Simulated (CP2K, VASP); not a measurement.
An input for CP2K (LDA (Pade form), GPW, DZVP-MOLOPT-SR-GTH basis, GTH-PADE potentials (GTH_POTENTIALS)):

```
&GLOBAL
  PROJECT run
  RUN_TYPE ENERGY_FORCE
  PRINT_LEVEL MEDIUM
&END GLOBAL
&FORCE_EVAL
  METHOD Quickstep
  STRESS_TENSOR ANALYTICAL
  &DFT
    BASIS_SET_FILE_NAME BASIS_MOLOPT
    POTENTIAL_FILE_NAME GTH_POTENTIALS
    &QS
      METHOD GPW
      EPS_DEFAULT 1E-11
    &END QS
    &MGRID
      CUTOFF 500
      REL_CUTOFF 50
      NGRIDS 5
    &END MGRID
    &SCF
      SCF_GUESS ATOMIC
      EPS_SCF 1E-6
      MAX_SCF 100
      ADDED_MOS 12
      &DIAGONALIZATION
        ALGORITHM STANDARD
      &END DIAGONALIZATION
      &MIXING
        METHOD BROYDEN_MIXING
        ALPHA 0.4
        NBUFFER 12
      &END MIXING
      &SMEAR ON
        METHOD FERMI_DIRAC
        ELECTRONIC_TEMPERATURE [K] 580.23
      &END SMEAR
    &END SCF
    &KPOINTS
      SCHEME MONKHORST-PACK 4 4 1
      GAMMA_CENTERED T
    &END KPOINTS
    &XC
      &XC_FUNCTIONAL PADE
      &END XC_FUNCTIONAL
    &END XC
    &PRINT
      &MO
        EIGENVALUES T
        OCCUPATION_NUMBERS T
        NDIGITS 8
        FILENAME mo
        &EACH
          QS_SCF 0
        &END EACH
        ADD_LAST NUMERIC
      &END MO
      &MULLIKEN ON
      &END MULLIKEN
    &END PRINT
  &END DFT
  &SUBSYS
    &CELL
      ABC 4.40940000 4.40940000 14.20062000
      ALPHA_BETA_GAMMA 90.00000000 90.00000000 90.00000000
      PERIODIC XYZ
    &END CELL
    &COORD
      SCALED
      Au       0.75000000     0.25000000     0.75000000
      Au       0.25000000     0.25000000     0.25000000
      Au       0.25000000     0.75000000     0.75000000
      Au       0.75000000     0.75000000     0.25000000
      I        0.00000000     0.50000000     0.60190000
      I        0.00000000     0.50000000     0.10190000
      I        0.50000000     0.00000000     0.39810000
      I        0.50000000     0.00000000     0.89810000
    &END COORD
    &KIND Au
      BASIS_SET DZVP-MOLOPT-SR-GTH
      POTENTIAL GTH-PADE-q11
    &END KIND
    &KIND I
      BASIS_SET DZVP-MOLOPT-SR-GTH
      POTENTIAL GTH-PADE-q7
    &END KIND
  &END SUBSYS
  &PRINT
    &FORCES ON
    &END FORCES
    &STRESS_TENSOR ON
    &END STRESS_TENSOR
  &END PRINT
&END FORCE_EVAL
```

Write the VASP files for the same calculation.

One set of files that does it:

### POSCAR
```
AuI
4.40940
  1.0000000000   0.0000000000   0.0000000000
  0.0000000000   1.0000000000   0.0000000000
  0.0000000000   0.0000000000   3.2205334059
Au I
4 4
Cartesian
  0.7500000000   0.2500000000   2.4154000544
  0.2500000000   0.2500000000   0.8051333515
  0.2500000000   0.7500000000   2.4154000544
  0.7500000000   0.7500000000   0.8051333515
  0.0000000000   0.5000000000   1.9384390570
  0.0000000000   0.5000000000   0.3281723541
  0.5000000000   0.0000000000   1.2820943489
  0.5000000000   0.0000000000   2.8923610518
```

KPOINTS:
```
Regular mesh
0
gamma
4 4 1
0 0 0
```

**INCAR**
```
SIGMA = 0.05   # width (eV)
EDIFF = 1E-6
SYSTEM = AuI
ISIF = 2   # forces and stress, cell fixed
ENCUT = 300
LWAVE = .FALSE.
PREC = Accurate
ALGO = Normal   # blocked Davidson
ISMEAR = -1   # Fermi-Dirac
LASPH = .TRUE.
LREAL = .FALSE.   # projection in real space or not
LCHARG = .FALSE.
NELM = 100   # most electronic steps
LMAXMIX = 6
```

POTCAR, in this order: Au I (LDA.64 set). Program: vasp_std.

The two runs describe the same crystal, functional and task. Each code takes its own potentials, basis and convergence tests.

VASP's LDA is the Perdew-Zunger fit; the other code's may be Perdew-Wang, which differs slightly.

The structure comes from a computed database's AuI entry (P4_2/ncm); how it stands against other phases isn't given here. The cell was not relaxed at this level, and it may have been scaled.
